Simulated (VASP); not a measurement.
Output of a VASP run:

**OUTCAR**
```
 ion  position               nearest neighbor table
   1  0.667  0.667  0.667-   2 2.52   2 2.52   2 2.52   3 2.52   3 2.52   3 2.52
   2  0.418  0.418  0.418-   1 2.52   1 2.52   1 2.52
   3  0.248  0.248  0.248-   1 2.52   1 2.52   1 2.52
  LATTYP: Found a trigonal (rhomboedric) cell.
 ALAT       =     6.7929895822
 COS(alpha) =     0.8839904309
 Subroutine PRICEL returns:
 Original cell was already a primitive cell.
 Subroutine GETGRP returns: Found  6 space group operations
The static configuration has the point symmetry C_3v.
The dynamic configuration has the point symmetry C_3v.
 Subroutine INISYM returns: Found  6 space group operations
 Subroutine IBZKPT returns following result:
 Found     44 irreducible k-points:

 Following reciprocal coordinates:
            Coordinates               Weight
  0.000000  0.000000  0.000000      1.000000
  0.142857 -0.000000  0.000000      6.000000
  0.285714  0.000000  0.000000      6.000000
  0.428571  0.000000  0.000000      6.000000
  0.142857  0.142857  0.000000      6.000000
  0.285714  0.142857  0.000000     12.000000
  0.428571  0.142857  0.000000     12.000000
 -0.428571  0.142857 -0.000000     12.000000
 -0.285714  0.142857 -0.000000     12.000000
 -0.142857  0.142857  0.000000      6.000000
  0.285714  0.285714  0.000000      6.000000
  0.428571  0.285714  0.000000     12.000000
 -0.428571  0.285714  0.000000     12.000000
 -0.285714  0.285714  0.000000      6.000000
  0.428571  0.428571  0.000000      6.000000
 -0.428571  0.428571  0.000000      6.000000
  0.142857  0.142857  0.142857      2.000000
  0.285714  0.142857  0.142857      6.000000
  0.428571  0.142857  0.142857      6.000000
 -0.428571  0.142857  0.142857      6.000000
 -0.285714  0.142857  0.142857      6.000000
 -0.142857  0.142857  0.142857      6.000000
  0.285714  0.285714  0.142857      6.000000
  0.428571  0.285714  0.142857     12.000000
 -0.428571  0.285714  0.142857     12.000000
 -0.285714  0.285714  0.142857     12.000000
 -0.142857  0.285714  0.142857     12.000000
  0.428571  0.428571  0.142857      6.000000
 -0.428571  0.428571  0.142857     12.000000
 -0.285714  0.428571  0.142857     12.000000
 -0.142857  0.428571  0.142857     12.000000
 -0.428571 -0.428571  0.142857      6.000000
 -0.285714 -0.428571  0.142857     12.000000
 -0.285714 -0.285714  0.142857      6.000000
  0.285714  0.285714  0.285714      2.000000
  0.428571  0.285714  0.285714      6.000000
 -0.428571  0.285714  0.285714      6.000000
 -0.285714  0.285714  0.285714      6.000000
  0.428571  0.428571  0.285714      6.000000
 -0.428571  0.428571  0.285714     12.000000
   k-points           NKPTS =     44   k-points in BZ     NKDIM =     44   number of bands    NBANDS=     17
   number of dos      NEDOS =    301   number of ions     NIONS =      3
   total plane-waves  NPLWV = 110592
   dimension x,y,z NGX =    48 NGY =   48 NGZ =   48
   dimension x,y,z NGXF=    96 NGYF=   96 NGZF=   96
   ions per type =               1   2
   PREC   = accura    normal or accurate (medium, high low for compatibility)
   ISTART =      0    job   : 0-new  1-cont  2-samecut
   ICHARG =      2    charge: 1-file 2-atom 10-const
   ISPIN  =      1    spin polarized calculation?
   LNONCOLLINEAR =      F non collinear calculations
   LSORBIT =      F    spin-orbit coupling
   INIWAV =      1    electr: 0-lowe 1-rand  2-diag
   ENCUT  =  400.0 eV  29.40 Ry    5.42 a.u.  11.08 11.08 11.08*2*pi/ulx,y,z
   NELM   =    100;   NELMIN=  2; NELMDL= -5     # of ELM steps
   EDIFF  = 0.1E-05   stopping-criterion for ELM
   LREAL  =      F    real-space projection
   NLSPLINE    = F    spline interpolate recip. space projectors
   LMAXMIX     =    4 max onsite mixed and CHGCAR
   VOSKOWN=      0    Vosko Wilk Nusair interpolation
   EDIFFG = -.2E-01   stopping-criterion for IOM
   NSW    =     60    number of steps for IOM
...
```

**OSZICAR**
```
       N       E                     dE             d eps       ncg     rms          rms(c)
DAV:   1     0.139849958229E+03    0.13985E+03   -0.13473E+04  1792   0.116E+03
DAV:   2    -0.177138164713E+02   -0.15756E+03   -0.15555E+03  2017   0.294E+02
DAV:   3    -0.226273420278E+02   -0.49135E+01   -0.48495E+01  1708   0.481E+01
DAV:   4    -0.226821359103E+02   -0.54794E-01   -0.54726E-01  1891   0.487E+00
DAV:   5    -0.226826392176E+02   -0.50331E-03   -0.50319E-03  1735   0.397E-01    0.193E+01
DAV:   6    -0.219948696370E+02    0.68777E+00   -0.85860E+00  1585   0.189E+01    0.537E+00
DAV:   7    -0.217397669167E+02    0.25510E+00   -0.40749E+00  1569   0.115E+01    0.468E+00
DAV:   8    -0.216265525621E+02    0.11321E+00   -0.53072E-01  1588   0.477E+00    0.117E+00
DAV:   9    -0.216256516974E+02    0.90086E-03   -0.31234E-02  1746   0.109E+00    0.494E-01
DAV:  10    -0.216247363788E+02    0.91532E-03   -0.72403E-03  1514   0.649E-01    0.634E-02
DAV:  11    -0.216247575868E+02   -0.21208E-04   -0.29358E-04  1756   0.127E-01    0.322E-02
DAV:  12    -0.216247657997E+02   -0.82129E-05   -0.47205E-05  1750   0.495E-02    0.295E-02
DAV:  13    -0.216247722232E+02   -0.64235E-05   -0.12955E-05  1528   0.229E-02    0.706E-03
DAV:  14    -0.216247723860E+02   -0.16284E-06   -0.14327E-06  1045   0.793E-03
   1 F= -.21624772E+02 E0= -.21624772E+02  d E =-.216248E+02
```

OUTCAR:
```
------------------------ aborting loop because EDIFF is reached ----------------------------------------
  FORCE on cell =-STRESS in cart. coord.  units (eV):
  Direction    XX          YY          ZZ          XY          YZ          ZX
  --------------------------------------------------------------------------------------
  Total       -0.0080578     -0.0080578     -0.0162165      0.0000000     -0.0000000      0.0000000
  in kB       -0.2133881     -0.2133881     -0.4294478      0.0000000     -0.0000000      0.0000000
  external PRESSURE =      -0.2854080 kB  Pullay stress =       0.0000000 kB
  volume of cell :       60.50
      direct lattice vectors                 reciprocal lattice vectors
     1.636035841  0.944565866  6.525020269     0.305616777  0.176447903  0.051085410
    -1.636035841  0.944565866  6.525020269    -0.305616777  0.176447903  0.051085410
     0.000000000 -1.889131732  6.525020269     0.000000000 -0.352895807  0.051085410
  FREE ENERGIE OF THE ION-ELECTRON SYSTEM (eV)
  ---------------------------------------------------
  free  energy   TOTEN  =       -21.6247723860 eV

  energy  without entropy=      -21.6247723860  energy(sigma->0) =      -21.62477239

 reached required accuracy - stopping structural energy minimisation
```
(Selected blocks of OUTCAR.)

POSCAR:
```
MoSe2
1
    1.6360358410     0.9445658659     6.5250202694
   -1.6360358410     0.9445658659     6.5250202694
   -0.0000000000    -1.8891317317     6.5250202694
Mo Se
1 2
Direct
  0.6668101381   0.6668101381   0.6668101381
  0.4184738387   0.4184738387   0.4184738387
  0.2483860232   0.2483860232   0.2483860232
```

Write an INCAR and KPOINTS that could have produced this output.

One answer among several that fit: the input of the run itself, PBEsol GGA, plane waves, VASP's PBE PAW potentials (set 64).

### INCAR
```
! general
SYSTEM  = MoSe2
PREC    = Accurate
ENCUT   = 400   ! plane-wave cut-off (eV)
LREAL   = .FALSE.   ! projection in real space or not
LASPH   = .TRUE.

! electronic loop
EDIFF   = 1E-6   ! SCF stop (eV)
NELM    = 100   ! most electronic steps
ALGO    = Normal
LMAXMIX = 4

! smearing
ISMEAR  = 0   ! Gaussian
SIGMA   = 0.05   ! width (eV)

! functional
GGA     = PS   ! PBEsol

! ions
IBRION  = 2   ! conjugate gradients
NSW     = 60   ! most ionic steps
ISIF    = 3
EDIFFG  = -0.02   ! ionic stop

! output
LWAVE   = .FALSE.
LCHARG  = .FALSE.
```

**KPOINTS**
```
Regular mesh
0
G
7 7 7
```

POTCAR, in this order: Mo_sv Se (PBE.64 set). Program: vasp_std.

Without a dispersion term in the relaxation, distances and binding between the weakly bound layers, chains or molecules are unreliable, and so is what depends on them.

The structure comes from a computed database's MoSe2 entry (R3m); how it stands against other phases isn't given here. It was relaxed first, which changed the volume by -8 %. The start is the result of an earlier pass.
